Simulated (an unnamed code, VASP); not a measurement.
# Cross-check of H7C2N (dimethylamine) between VASP and the unnamed code

Wanted: the spread between two codes on one cell, functional and k mesh. The cell is taken from a series of runs on this material, whose earlier steps may have relaxed, scaled, displaced or heated it; both programs get it as it stands.

Method: plane waves, with VASP 6.6.1 beside it; HSE06 with D3(BJ), in the unnamed code.

## 1. The starting structure

The cell holds 10 atoms: 7 H, 1 N and 2 C. Cell: a = 14.000 Å, b = 14.300 Å, c = 14.600 Å, α = 90.0°, β = 90.0°, γ = 90.0°. As first built, before any earlier steps moved the atoms or strained the cell (in the runner's words): one molecule of dimethylamine in a box of 14 x 14.3 x 14.6 A, bonds from typed starting values, eased by MACE. Vacuum lies along a, b and c.

## 2. The unnamed code: single point, HSE06 with D3(BJ)

The unnamed code runs on its default PAW (the set named soft_2) files.

A single point takes one fixed geometry, so differences don't come from the geometry; what else differs is listed under the comparison.

Contents of input.yaml:

```yaml
crystal:
  lattice:
    - [14.0, 0.0, 0.0]
    - [0.0, 14.3, 0.0]
    - [0.0, 0.0, 14.6]
  atoms:
    - { symbol: H, position: [0.50356, 0.51345, 0.40795] }
    - { symbol: "N", position: [0.49043, 0.4823, 0.46947] }
    - { symbol: C, position: [0.41759, 0.53498, 0.5186] }
    - { symbol: H, position: [0.35402, 0.5432, 0.47535] }
    - { symbol: H, position: [0.39621, 0.49586, 0.58014] }
    - { symbol: H, position: [0.44124, 0.60541, 0.54128] }
    - { symbol: C, position: [0.57921, 0.4745, 0.52094] }
    - { symbol: H, position: [0.56671, 0.4323, 0.58278] }
    - { symbol: H, position: [0.63325, 0.4384, 0.47952] }
    - { symbol: H, position: [0.6091, 0.54268, 0.54346] }
kpoints:
  mp_grid: { grid: [1, 1, 1] }
hamiltonian:
  xc: hse06
  dispersion: d3bj
scf:
  occupations: { method: fermi_dirac, width: 0.01 }
output:
  forces: true
```

Command:

```
$ dft run input.yaml --threads 4 --pin off --max-ram 8192MiB --backend cpu --events-out ev --progress --plain --runs-dir out
```

Numbers of over 12 decimals in the logs are rounded to 6 here.

The program printed:

```text
Engine: dft, aarch64-unknown-linux-gnu
Pseudopotentials: kind: paw
Pseudopotential: H, paw, valence charge 1, recommended cutoff 420 eV (normal), H.paw
Pseudopotential: N, paw, valence charge 5, recommended cutoff 420 eV (normal), N.paw
Pseudopotential: C, paw, valence charge 4, recommended cutoff 420 eV (normal), C.paw
Functional definition: HSE06
  parameter a = 0.25
  parameter omega = 0.11/bohr
  exchange = pbe_x - a*pbe_x_sr(omega) + a*exact_x_sr(omega)
  correlation = pbe_c
Crystal: 10 atoms, lattice volume = 2922.920 Å³
Basis set: ecut = 420 eV, 57165 PW (Γ), exchange–correlation on 192×192×200 points (8 copies of the dense FFT grid, shifted against one another)
Bands: 20, of which v1, the nominal top of the filled ones, is band 10 counted from 1 (9 counted from 0)
Symmetry: 1 space group operations
Space group: P1 (ITA 1), of the structure as read, at distance tolerance 1.4e-4 Å
k-points: 1
Non-local potential: H, projectors of the file, l = 0: 2, l = 1: 1
Non-local potential: N, projectors of the file, l = 0: 2, l = 1: 2, l = 2: 1
Non-local potential: C, projectors of the file, l = 0: 2, l = 1: 2, l = 2: 1
PAW form: soft (Blöchl's): semilocal exchange-correlation on the pseudo side does not see the compensation charge
PAW frozen core: N, regenerated for the run's functional, and the local potential with it (the file was generated under x = pbe(κ = 0.804, μ = 0.219515), c = pbe(β = 0.066725))
PAW frozen core: C, regenerated for the run's functional, and the local potential with it (the file was generated under x = pbe(κ = 0.804, μ = 0.219515), c = pbe(β = 0.066725))
PAW one-centre angular grid: H, 110 points (default); XC on 64 Gauss nodes
PAW one-centre angular grid: N, 110 points (default); XC on 64 Gauss nodes
PAW one-centre angular grid: C, 110 points (default); XC on 64 Gauss nodes
Initial density: superposition of atomic densities (neutral atoms: chi_scale 0, normalization atom), corrected by the library's trained network
Initial wavefunctions: pseudopotential atomic-orbital guess
Functional: x = pbe(κ = 0.804, μ = 0.219515), c = pbe(β = 0.066725), warm-up for x = pbe(κ = 0.804, μ = 0.219515) + 0.25 (exact − pbe) at short range (hse, ω = 0.207870 Å⁻¹), c = pbe(β = 0.066725); HSE06 as pw.x's `hse` composes it (authors' and Libxc's form: `xc: wpbeh`)
SCF iter   1: F=—  HF=-998.515571 eV  |F-HF|=—  |Δ(HF+E_count)|=         —  Δρ=1.36e-3  dr2=1.11e-1  ethr=1.77e-3  ⟨swp⟩=17.0  Hψ=208  notcnv=0  reapply=1
preconditioner: auto → none  [insulator: Δε(μ)=4.688 eV  Ē_g=9.850 eV  σ=0.010 eV  W_gap=1.00  n_scr=80 (ndim 8)  ℏωp=2.6 eV  f_vac=0.878  D(μ)=0.00/eV (n_scr^D=0)]
SCF iter   2: F=—  HF=-998.499380 eV  |F-HF|=—  |Δ(HF+E_count)|=   1.62e-2  Δρ=9.49e-4  dr2=2.65e-2  ethr=5.55e-4  ⟨swp⟩=7.0  Hψ=75  notcnv=0  defer=1
SCF iter   3: F=—  HF=-998.498354 eV  |F-HF|=—  |Δ(HF+E_count)|=   1.03e-3  Δρ=2.69e-4  dr2=3.57e-3  ethr=1.33e-4  ⟨swp⟩=12.0  Hψ=81  notcnv=0  defer=1
iter 4 solved again at ethr=1.41e-6 eV; its pass at ethr=1.78e-5 eV (dr2=2.82e-4 eV) is discarded
SCF iter   4: F=-998.502270 eV  HF=-998.501625 eV  |F-HF|=6.45e-4  |Δ(HF+E_count)|=   3.27e-3  Δρ=6.73e-5  dr2=2.99e-4  ethr=1.41e-6  ⟨swp⟩=7.0  Hψ=142  notcnv=0  defer=5
SCF 1 stopped early in 4 iterations: F = -998.502270 eV  dr2 = 2.99e-4
  greatest PAW one-centre occupation: 0.786 electrons in one spin orbital (limit 2), on the N atom at site 1 (counted from 0), in its partial waves of l = 0
Initial density: handed on by an earlier stage of this run
Initial wavefunctions: those handed on with the density
Functional: x = pbe(κ = 0.804, μ = 0.219515) + 0.25 (exact − pbe) at short range (hse, ω = 0.207870 Å⁻¹), c = pbe(β = 0.066725); HSE06 as pw.x's `hse` composes it (authors' and Libxc's form: `xc: wpbeh`)
Exchange kernel: α = 0.2500, screened, ω = 0.2079 Å⁻¹, Wigner–Seitz truncation, v(0) = 1020.6260 eV·Å³, q-mesh 1×1×1, nearest image of the exchange supercell L = 14.00 Å, pair-density grid 72×72×72, without the augmentation charges, whose exchange is taken in its separable form (sized by the pseudopotential files, 96×96×100 at the most)
Frozen-core exchange: fock
SCF iter   1: F=—  HF=-998.746852 eV  |F-HF|=—  |Δ(HF+E_count)|=         —  Δρ=8.17e-4  dr2=1.13e-2  ethr=1.49e-5  ⟨swp⟩=20.0  Hψ=163  notcnv=1
preconditioner: auto → none  [insulator: Δε(μ)=5.611 eV  Ē_g=10.891 eV  σ=0.010 eV  W_gap=1.00  n_scr=80 (ndim 8)  ℏωp=2.6 eV  f_vac=0.933  D(μ)=0.00/eV (n_scr^D=0)]
SCF iter   2: F=—  HF=-998.742714 eV  |F-HF|=—  |Δ(HF+E_count)|=   4.14e-3  Δρ=3.35e-4  dr2=1.61e-3  ethr=1.49e-5  ⟨swp⟩=4.0  Hψ=70  notcnv=0  defer=10
SCF iter   3: F=—  HF=-998.746774 eV  |F-HF|=—  |Δ(HF+E_count)|=   4.06e-3  Δρ=1.45e-4  dr2=3.60e-4  ethr=6.81e-6  ⟨swp⟩=4.0  Hψ=69  notcnv=0  defer=10
SCF iter   4: F=—  HF=-998.746748 eV  |F-HF|=—  |Δ(HF+E_count)|=   2.58e-5  Δρ=1.41e-5  dr2=6.95e-6  ethr=1.76e-6  ⟨swp⟩=4.0  Hψ=68  notcnv=0  defer=10
SCF iter   5: F=—  HF=-998.746792 eV  |F-HF|=—  |Δ(HF+E_count)|=   4.42e-5  Δρ=1.32e-5  dr2=3.91e-6  ethr=2.06e-8  ⟨swp⟩=6.0  Hψ=90  notcnv=0  defer=7
SCF iter   6: F=-998.746792 eV  HF=-998.746792 eV  |F-HF|=8.44e-8  |Δ(HF+E_count)|=   1.35e-7  Δρ=2.04e-6  dr2=1.75e-7  ethr=1.93e-8  ⟨swp⟩=8.0  Hψ=88  notcnv=0  defer=3
SCF 2 stopped early in 6 iterations: F = -998.746792 eV  dr2 = 1.75e-7
  Residual-converged pass: ⟨swp⟩=4.0  Hψ=40  notcnv=0  max |occ|·‖R‖ = 5.7e-6 eV (tolerance 6.7e-6 eV)  dr2=1.79e-7  dr2_onsite=3.51e-9  max |Δocc| = 0.0e0
  greatest PAW one-centre occupation: 0.788 electrons in one spin orbital (limit 2), on the N atom at site 1 (counted from 0), in its partial waves of l = 0
hybrid outer 1: dexx = +4.205e-3 eV, tail = 2.99e-6 eV
Exchange kernel: α = 0.2500, screened, ω = 0.2079 Å⁻¹, Wigner–Seitz truncation, v(0) = 1020.6260 eV·Å³, q-mesh 1×1×1, nearest image of the exchange supercell L = 14.00 Å, pair-density grid 72×72×72, without the augmentation charges, whose exchange is taken in its separable form (sized by the pseudopotential files, 96×96×100 at the most)
Frozen-core exchange: fock
SCF iter   1: F=—  HF=-998.746750 eV  |F-HF|=—  |Δ(HF+E_count)|=         —  Δρ=3.27e-6  dr2=2.56e-7  ethr=7.49e-8  ⟨swp⟩=20.0  Hψ=134  notcnv=2
preconditioner: auto → none  [insulator: Δε(μ)=5.609 eV  Ē_g=10.908 eV  σ=0.010 eV  W_gap=1.00  n_scr=80 (ndim 8)  ℏωp=2.6 eV  f_vac=0.937  D(μ)=0.00/eV (n_scr^D=0)]
SCF iter   2: F=—  HF=-998.746750 eV  |F-HF|=—  |Δ(HF+E_count)|=   1.18e-7  Δρ=1.11e-6  dr2=1.74e-8  ethr=1.21e-9  ⟨swp⟩=4.0  Hψ=67  notcnv=0  defer=9
SCF iter   3: F=-998.746750 eV  HF=-998.746750 eV  |F-HF|=2.47e-9  |Δ(HF+E_count)|=   1.01e-7  Δρ=3.63e-7  dr2=3.66e-9  ethr=6.02e-11  ⟨swp⟩=4.0  Hψ=70  notcnv=0  defer=10
SCF 3 converged in 3 iterations: F = -998.746750 eV  dr2 = 3.66e-9
  Residual-converged pass: ⟨swp⟩=4.0  Hψ=41  notcnv=0  max |occ|·‖R‖ = 5.0e-7 eV (tolerance 9.9e-7 eV)  dr2=3.72e-9  dr2_onsite=4.91e-11  max |Δocc| = 0.0e0
hybrid outer 2: dexx = +7.487e-8 eV, tail = 7.68e-9 eV, Δε = 9.10e-4 eV (about 4.65e-5 eV left of the loop's levels), ΔF = 2.38e-3 eV/Å (tail 2.25e-4)
hybrid SCF converged: 2 outer / 9 inner (+4 warm-up), last move |dexx| = 7.49e-8 eV, tail = 7.68e-9 eV
Stability not checked: this state was not tested for a lower state beside it, because the functional holds exact exchange (a hybrid, or Hartree-Fock), whose exchange loop this test does not read (fock_operator; see scf.lower_state_search)
Free energy (F): -998.746750 eV
Frozen-core exchange: fock
Harris-Foulkes:  -998.746750 eV  (|F-HF|=2.47e-9)
Internal energy: -998.746750 eV  (E = F + TS)
E sigma→0 (E₀):  -998.746750 eV
Fermi energy:    -3.116887 eV
--- Per-component energies (eV) ---
  E_band       = -265.102314
  E_kinetic    = 411.965557
  E_local      = -3123.386224  (includes V_loc(G=0)·N_el)
  E_nonlocal   = 109.464010
  E_hartree    = 1340.191815
  E_xc         = -177.151313
  E_vxc        = -221.160299  (∫ρ·V_xc dr)
  E_exx        = -44.996788  (= α·E_x^exact, valence–valence)
  E_paw        = -327.311395  (= ΣΔE_a)
  E_vpaw       = -32.367960  (= ΣTr[D̂ρ^β])
  E_aug_tail   = -0.009545  (compensation charges beyond the density's cutoff)
  E_ewald      = 812.623058
  E_disp       = -0.079341  (pairwise vdW)
  E_core_change = -0.056583  (= ΣΔE_core)
  E_smearing   = -0.000000  (= −TS)
  E_closure    = -0.000000  (closes the sum)
  Σ components = -998.746750   (vs F -998.746750, Δ=-1.14e-13)
--- Forces (eV/Å), atoms counted from 1 ---
  atom   1  H     -0.06438231    -0.15555998     0.34529891
  atom   2  N      0.12862581     0.33472421     0.04244668
  atom   3  C      0.07758090    -0.04244664    -0.01833714
  atom   4  H      0.20320131    -0.02925429     0.13781578
  atom   5  H      0.06967163     0.12135424    -0.20724288
  atom   6  H     -0.07012714    -0.25831919    -0.10121686
  atom   7  C     -0.08711048     0.02190500    -0.01770231
  atom   8  H      0.03509041     0.13365420    -0.21127444
  atom   9  H     -0.17397260     0.11615944     0.13120860
  atom  10  H     -0.11861451    -0.24222430    -0.10104644
  max |Σ_I F_I| component: 5.01e-5 eV/Å
--- Band table (eV) ---
  k-point 0: bands = [... 6 lower, -10.2267, -9.6628, -9.5844, -5.9212, -0.3125]
  guard bands above this table: 9 of the run's 20 bands. The solve was not asked for them (output.publish_guard_bands: true or output.eigenvalues: true publishes all)
```

Elapsed: 12 s, on 4 threads of Arm Neoverse V1, shared host; peak memory 1.9 GiB.

Reading the cycles: dr2 is the Hartree energy of the density residual (eV), the measure of convergence; HF is the Harris–Foulkes estimate of the energy, which meets the free energy F at convergence.

## 3. VASP: single point, HSE06 with D3(BJ)

The same cell, functional, mesh and smearing now go to VASP, with its own data sets.

Lines of VASP's logs that name or quote its potential files are left out.

The run reads the wave functions of an earlier VASP run, which isn't shown here.

Contents of INCAR:

```
SYSTEM = H7C2N
PREC = Accurate
ENCUT = 990
EDIFF = 1E-06
NELM = 100
ISMEAR = -1
SIGMA = 0.01
LREAL = .FALSE.
ALGO = Normal
LHFCALC = .TRUE.
AEXX = 0.25
GGA = PE
HFSCREEN = 0.208
IVDW = 12
VDW_S6 = 1
VDW_S8 = 2.31
VDW_A1 = 0.383
VDW_A2 = 5.685
LASPH = .TRUE.
NBANDS = 20
PRECFOCK = Fast
LORBIT = 11
LWAVE = .FALSE.
LCHARG = .FALSE.
ISIF = 2
```

Contents of POSCAR:

```
H7C2N
1.0
   14.0000000000      0.0000000000      0.0000000000
    0.0000000000     14.3000000000      0.0000000000
    0.0000000000      0.0000000000     14.6000000000
H N C
7 1 2
Direct
    0.5035600000      0.5134500000      0.4079500000
    0.3540200000      0.5432000000      0.4753500000
    0.3962100000      0.4958600000      0.5801400000
    0.4412400000      0.6054100000      0.5412800000
    0.5667100000      0.4323000000      0.5827800000
    0.6332500000      0.4384000000      0.4795200000
    0.6091000000      0.5426800000      0.5434600000
    0.4904300000      0.4823000000      0.4694700000
    0.4175900000      0.5349800000      0.5186000000
    0.5792100000      0.4745000000      0.5209400000
```

Contents of KPOINTS:

```
Automatic mesh
0
Gamma
1 1 1
0 0 0
```

PAW data sets: H_h, N_h and C_h (PBE family, release 64).

Command:

```
$ export OMP_NUM_THREADS=4
$ mpirun -np 1 vasp_gam
```

The program printed:

```text
[banner, memory and clock lines left out]
running    1 mpi-ranks, on    1 nodes
 distrk:  each k-point on    1 cores,    1 groups
 distr:  one band on    1 cores,    1 groups
 Offloading initialized ...    1 GPUs detected
 POSCAR found type information on POSCAR H N C
 POSCAR found :  3 types and      10 ions
 LDA part: xc-table for (Slater+PW92), standard interpolation
 found WAVECAR, reading the header
 POSCAR, INCAR and KPOINTS ok, starting setup
 FFT: planning ... GRIDC
 FFT: planning ... GRID_SOFT
 FFT: planning ... GRID
 reading WAVECAR
 the WAVECAR file was read successfully
 initial charge from wavefunction
 entering main loop
       N       E                     dE             d eps       ncg     rms          rms(c)
DAV:   1    -0.601255938771E+02   -0.60126E+02   -0.54072E-01    52   0.579E+00    0.504E-01
DAV:   2    -0.601287179798E+02   -0.31241E-02   -0.22965E-02    56   0.889E-01    0.324E-01
DAV:   3    -0.601274667687E+02    0.12512E-02   -0.14401E-03    56   0.240E-01    0.188E-01
DAV:   4    -0.601269987567E+02    0.46801E-03   -0.53776E-04    64   0.141E-01    0.113E-01
DAV:   5    -0.601268041467E+02    0.19461E-03   -0.71881E-05    56   0.578E-02    0.662E-02
DAV:   6    -0.601267294305E+02    0.74716E-04   -0.33973E-05    56   0.352E-02    0.385E-02
DAV:   7    -0.601267106866E+02    0.18744E-04   -0.15371E-05    56   0.213E-02    0.230E-02
DAV:   8    -0.601267138877E+02   -0.32012E-05   -0.59261E-06    48   0.129E-02    0.142E-02
DAV:   9    -0.601267249356E+02   -0.11048E-04   -0.31178E-06    48   0.876E-03    0.912E-03
DAV:  10    -0.601267377665E+02   -0.12831E-04   -0.15924E-06    40   0.588E-03    0.614E-03
DAV:  11    -0.601267506788E+02   -0.12912E-04   -0.10559E-06    40   0.445E-03    0.440E-03
DAV:  12    -0.601267632060E+02   -0.12527E-04   -0.61313E-07    40   0.320E-03    0.334E-03
DAV:  13    -0.601267751876E+02   -0.11982E-04   -0.43624E-07    40   0.261E-03    0.266E-03
DAV:  14    -0.601267866247E+02   -0.11437E-04   -0.30538E-07    40   0.214E-03    0.221E-03
[...]
DAV:  40    -0.601269267346E+02   -0.17360E-05   -0.39240E-09    40   0.182E-04    0.191E-04
DAV:  41    -0.601269283255E+02   -0.15909E-05   -0.33826E-09    32   0.171E-04    0.178E-04
DAV:  42    -0.601269297832E+02   -0.14576E-05   -0.29836E-09    40   0.160E-04    0.166E-04
DAV:  43    -0.601269311201E+02   -0.13370E-05   -0.25737E-09    40   0.149E-04    0.154E-04
DAV:  44    -0.601269323467E+02   -0.12265E-05   -0.22772E-09    40   0.140E-04    0.144E-04
DAV:  45    -0.601269334728E+02   -0.11262E-05   -0.19787E-09    40   0.132E-04    0.134E-04
DAV:  46    -0.601269345060E+02   -0.10332E-05   -0.17594E-09    40   0.124E-04    0.125E-04
DAV:  47    -0.601269354535E+02   -0.94744E-06   -0.15335E-09    40   0.117E-04
   1 F= -.60206275E+02 E0= -.60206275E+02  d E =-.192871E-11
```

Hardware: 1 × NVIDIA H100 80GB HBM3 (shared with other runs) with 1 MPI rank × 4 threads of AMD EPYC 7R13 (Zen 3), shared host.

From OUTCAR (step 3):

```text
ion  position               nearest neighbor table
   1  0.504  0.513  0.408-   8 1.02
   2  0.354  0.543  0.475-   9 1.10
   3  0.396  0.496  0.580-   9 1.10
   4  0.441  0.605  0.541-   9 1.11
   5  0.567  0.432  0.583-  10 1.10
   6  0.633  0.438  0.480-  10 1.10
   7  0.609  0.543  0.543-  10 1.11
   8  0.490  0.482  0.469-   1 1.02   9 1.46  10 1.46
   9  0.418  0.535  0.519-   2 1.10   3 1.10   4 1.11   8 1.46
  10  0.579  0.474  0.521-   6 1.10   5 1.10   7 1.11   8 1.46

  LATTYP: Found a simple orthorhombic cell.
 ALAT       =    14.0000000000
 B/A-ratio  =     1.0214285714
 C/A-ratio  =     1.0428571429

 Subroutine GETGRP returns: Found  1 space group operations
 (whereof  1 operations were pure point group operations)

The static configuration has the point symmetry C_1 .

 Found      1 irreducible k-points:

   k-points           NKPTS =      1   k-points in BZ     NKDIM =      1   number of bands    NBANDS=     20

   dimension x,y,z NGX =   144 NGY =  150 NGZ =  150
   dimension x,y,z NGXF=   288 NGYF=  300 NGZF=  300

   ENCUT  =  990.0 eV  72.76 Ry    8.53 a.u.  35.92 36.69 37.46*2*pi/ulx,y,z

   NELECT =      20.0000    total number of electrons

 k-points in reciprocal lattice and weights: Automatic mesh
   0.00000000  0.00000000  0.00000000       1.000

  exchange ACFDT corr.  =         0.00000000  see jH, gK, PRB 81, 115126

 average (electrostatic) potential at core
       1 -41.3404       2 -39.9204       3 -39.8176       4 -39.6467       5 -39.8186
       6 -39.9194       7 -39.6468       8 -96.2553       9 -79.0661      10 -79.0667

 E-fermi :  -5.6796

 k-point     1 :       0.0000    0.0000    0.0000
  band No.  band energies     occupation
    ...
      6     -11.6719      2.00000
      7     -10.2437      2.00000
      8      -9.6814      2.00000
      9      -9.6021      2.00000
     10      -5.9433      2.00000
     11      -0.3281      0.00000
     12       0.2521      0.00000
     13       0.3841      0.00000
     14       0.3949      0.00000
     15       0.5237      0.00000
    ...

 Edisp (eV)   -0.07934

  Total      -1.11410    -0.95315    -1.19538     0.08176     0.02158     0.00747
  in kB      -0.61069    -0.52246    -0.65524     0.04481     0.01183     0.00410
  external pressure =       -0.60 kB  Pullay stress =        0.00 kB

  energy-cutoff  :      990.00
  volume of cell :     2922.92
      direct lattice vectors                 reciprocal lattice vectors
    14.000000000  0.000000000  0.000000000     0.071428571  0.000000000  0.000000000
     0.000000000 14.300000000  0.000000000     0.000000000  0.069930070  0.000000000
     0.000000000  0.000000000 14.600000000     0.000000000  0.000000000  0.068493151

 POSITION                                       TOTAL-FORCE (eV/Angst)
 -----------------------------------------------------------------------------------
      7.04984      7.34233      5.95607        -0.064014     -0.154292      0.330821
      4.95628      7.76776      6.94011         0.191676     -0.027447      0.130594
      5.54694      7.09080      8.47004         0.064765      0.115243     -0.195131
      6.17736      8.65736      7.90269        -0.066687     -0.245735     -0.096788
      7.93394      6.18189      8.50859         0.035026      0.125859     -0.198936
      8.86550      6.26912      7.00099        -0.163559      0.109472      0.124276
      8.52740      7.76032      7.93452        -0.111774     -0.230856     -0.096526
      6.86602      6.89689      6.85426         0.125872      0.334171      0.039025
      5.84626      7.65021      7.57156         0.077317     -0.045701     -0.019034
      8.10894      6.78535      7.60572        -0.088622      0.019286     -0.018301
 -----------------------------------------------------------------------------------
    total drift:                               -0.001006      0.000359      0.000063

  FREE ENERGIE OF THE ION-ELECTRON SYSTEM (eV)
  ---------------------------------------------------
  free  energy   TOTEN  =       -60.2062748668 eV

  energy  without entropy=      -60.2062748668  energy(sigma->0) =      -60.20627487

 total charge
# of ion       s       p       d       tot
------------------------------------------
    1        0.366   0.021   0.000   0.388
    2        0.365   0.011   0.000   0.376
    3        0.365   0.011   0.000   0.376
    4        0.362   0.011   0.000   0.373
    5        0.365   0.011   0.000   0.376
    6        0.365   0.011   0.000   0.376
    7        0.362   0.011   0.000   0.373
    8        0.691   1.578   0.000   2.269
    9        0.446   1.016   0.000   1.462
   10        0.446   1.016   0.000   1.462
--------------------------------------------------
tot          4.133   3.698   0.000   7.830
```

## 4. Differences

Known differences besides the potentials themselves: exact exchange at q = 0 is treated differently, which shows on coarse meshes; VASP keeps PBE cores, the unnamed code makes them for the functional; the cutoff is 420 eV in the unnamed code and 990 eV in VASP; VASP takes a coarser grid for exact exchange (PRECFOCK = Fast). Total energies have different zeros and are not compared.

The two programs side by side:

```tsv
quantity	unnamed code	VASP	difference
gap on the k mesh (eV)	5.609	5.615	-0.006
```

Forces (eV/Å; atoms numbered as in POSCAR):

```tsv
atom	unnamed code x, y, z	VASP x, y, z
H1	-0.064, -0.156, 0.345	-0.064, -0.154, 0.331
H2	0.203, -0.029, 0.138	0.192, -0.027, 0.131
H3	0.070, 0.121, -0.207	0.065, 0.115, -0.195
H4	-0.070, -0.258, -0.101	-0.067, -0.246, -0.097
H5	0.035, 0.134, -0.211	0.035, 0.126, -0.199
H6	-0.174, 0.116, 0.131	-0.164, 0.109, 0.124
H7	-0.119, -0.242, -0.101	-0.112, -0.231, -0.097
N8	0.129, 0.335, 0.042	0.126, 0.334, 0.039
C9	0.078, -0.042, -0.018	0.077, -0.046, -0.019
C10	-0.087, 0.022, -0.018	-0.089, 0.019, -0.018
```

The forces differ by 6.9 meV/Å r.m.s., which is 4.7 % of the r.m.s. force of 0.148 eV/Å (both taken over all components).

## 5. Results

```yaml
r_m_s_force_difference_single_point_hse06_with_d3_bj: 6.9 meV/Å
```

The r.m.s. force difference is 6.9 meV/Å (single point, HSE06 with D3(BJ)), within the 12 meV/Å picked in this series as the mark of a large difference. How closely two codes agree says nothing of how well the functional describes the real material.

[Lines on the potential files, build, host, timing and source positions are cut from VASP's logs without a mark.]

[Logs are printed without paths, hosts, clocks, repeated set-up lines and the standing remarks that a program may print on its own settings, such as how far it seeks lower states.]

[Hosts, paths, dates, database ids (printed as entryN), source tags and the programs' standing remarks are cut or masked in the printed files.]

[VASP runs that did not converge can be left out without a line of their own.]
